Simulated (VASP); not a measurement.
Level of theory: r2SCAN meta-GGA, VASP's PBE PAW potentials (set 64) (plane waves; VASP 6.6.1).

Gaps are without spin-orbit coupling.

The volume per atom comes out as 14.97 Å³/atom and the band gap (over mesh and band path) comes out as 3.66 eV. The smallest direct gap (over mesh and band path) comes out as 3.92 eV.

Question: Which relaxed crystal gives these values?
A) BaZrO3, Pm-3m (221)
B) MgSe, F-43m (216)
C) RbVF3, Pm-3m (221)
D) MgZn3S4, Pm (6)

Answer: A, BaZrO3, Pm-3m (221)
